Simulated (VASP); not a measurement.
Computed with PBEsol GGA, VASP's PBE PAW potentials (set 64) (plane waves; VASP).

A VASP calculation is set up with these files.

### KPOINTS
```
Automatic mesh
0
Gamma
11 11 6
0 0 0
```

### INCAR
```
LASPH  =  T
NSW  =  40   # most ionic steps
ALGO  =  Normal
LREAL  =  F   # projection in real space or not
LCHARG  =  F
ISIF  =  3   # ions, shape and volume
LWAVE  =  F
IBRION  =  2   # conjugate gradients
LMAXMIX  =  4
EDIFF  =  1E-6   # SCF stop (eV)
NELM  =  100   # most electronic steps
ISMEAR  =  1   # Methfessel-Paxton
GGA  =  PS   # PBEsol
ENCUT  =  500
EDIFFG  =  -0.02
SYSTEM  =  TiS2
SIGMA  =  0.1   # width (eV)
PREC  =  Accurate
```

POSCAR:
```
TiS2
1
    1.6728540865    -2.8974686236    -0.0000000000
    1.6728540865     2.8974686236     0.0000000000
   -0.0000000000    -0.0000000000     5.6078808422
Ti S
1 2
Direct
  1.0000000000   1.0000000000   0.0000000000
  0.3333330000   0.6666670000   0.2548229553
  0.6666670000   0.3333330000   0.7451770447
```

POTCAR, in this order: Ti_sv S (PBE.64 set). Program: vasp_std.

Without a dispersion term in the relaxation, distances and binding between the weakly bound layers, chains or molecules are unreliable, and so is what depends on them.

**Question.** What does the run give for the energy per atom (σ→0), band gap (on the k-mesh)?

**Answer.** 
The energy per atom (σ→0) is -7.046 eV/atom and the band gap (on the k-mesh) is none (metal, semimetal or under 0.01 eV).

OSZICAR:
```
...
DAV:   9    -0.211380917449E+02    0.52964E-01   -0.41295E-01  3496   0.536E+00    0.615E-01
DAV:  10    -0.211381570583E+02   -0.65313E-04   -0.22020E-02  3288   0.134E+00    0.323E-01
DAV:  11    -0.211396958627E+02   -0.15388E-02   -0.17526E-02  4000   0.968E-01    0.318E-01
DAV:  12    -0.211381491617E+02    0.15467E-02   -0.82076E-03  3896   0.654E-01    0.673E-02
DAV:  13    -0.211381604841E+02   -0.11322E-04   -0.12744E-04  2976   0.964E-02    0.314E-02
DAV:  14    -0.211381472719E+02    0.13212E-04   -0.71985E-05  4344   0.573E-02    0.864E-03
DAV:  15    -0.211381470989E+02    0.17306E-06   -0.13219E-06  1968   0.111E-02
   1 F= -.21138147E+02 E0= -.21138207E+02  d E =-.211381E+02
```

The compound is TiS2 in the 1T layered structure. It was relaxed first, which changed the volume by -5 %.
